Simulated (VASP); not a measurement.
Level of theory: LDA (Ceperley-Alder, Perdew-Zunger), VASP's LDA PAW potentials (set 64) (plane waves; VASP 6.6.1).

VASP ran on this input.

### POSCAR
```
Fe
1
   -1.3145499727     1.3145499727     1.3145499727
    1.3145499727    -1.3145499727     1.3145499727
    1.3145499727     1.3145499727    -1.3145499727
Fe
1
Direct
  0.0000000000   1.0000000000   1.0000000000
```

KPOINTS:
```
kpoints
0
gamma
 19 19 19
0 0 0
```

### INCAR
```
# general
SYSTEM =Fe
PREC   =Accurate
ENCUT  =500
LREAL  =.FALSE.
LASPH  =.TRUE.

# electronic loop
EDIFF  =1E-6
NELM   =100
ALGO   =Normal
LMAXMIX=4

# smearing
ISMEAR =1
SIGMA  =0.1

# spin
ISPIN  =2
MAGMOM =2.0

# ions
IBRION =2
NSW    =40
ISIF   =3
EDIFFG =-0.02
PSTRESS=450

# output
LWAVE  =.FALSE.
LCHARG =.FALSE.
LORBIT =10
```

POTCAR, in this order: Fe (LDA.64 set). Program: vasp_std.

### Question
Predict the energy per atom (σ→0), cell moment, band gap (on the k-mesh).

### Answer

| Quantity | Result |
|---|---|
| energy per atom (σ→0) | -9.067 eV/atom |
| cell moment | 1.68 μB |
| band gap (on the k-mesh) | none (metal, semimetal or under 0.01 eV) |

File OSZICAR:
```
...
DAV:   7    -0.908972760475E+01    0.38610E-01   -0.18190E-01  8433   0.812E+00    0.266E+00
DAV:   8    -0.907509034748E+01    0.14637E-01   -0.59231E-03  9754   0.867E-01    0.148E+00
DAV:   9    -0.906669715803E+01    0.83932E-02   -0.45807E-03  9921   0.678E-01    0.274E-01
DAV:  10    -0.906692920774E+01   -0.23205E-03   -0.72644E-04 10051   0.394E-01    0.105E-01
DAV:  11    -0.906692859113E+01    0.61661E-06   -0.73955E-05  8536   0.150E-01    0.228E-02
DAV:  12    -0.906693179702E+01   -0.32059E-05   -0.54952E-06  6134   0.401E-02    0.131E-02
DAV:  13    -0.906693270841E+01   -0.91139E-06   -0.10704E-06  4366   0.179E-02
   1 F= -.65148589E+01 E0= -.65148849E+01  d E =-.651486E+01  mag=     1.6769
```

The crystal is ferromagnetic Fe in the bcc structure, relaxed first under an external pressure of 45 GPa. At this pressure real iron is hcp, so bcc is a hypothetical phase here, held by symmetry. F and E0 in the last line of OSZICAR include the pressure–volume term; the energy in the table doesn't.
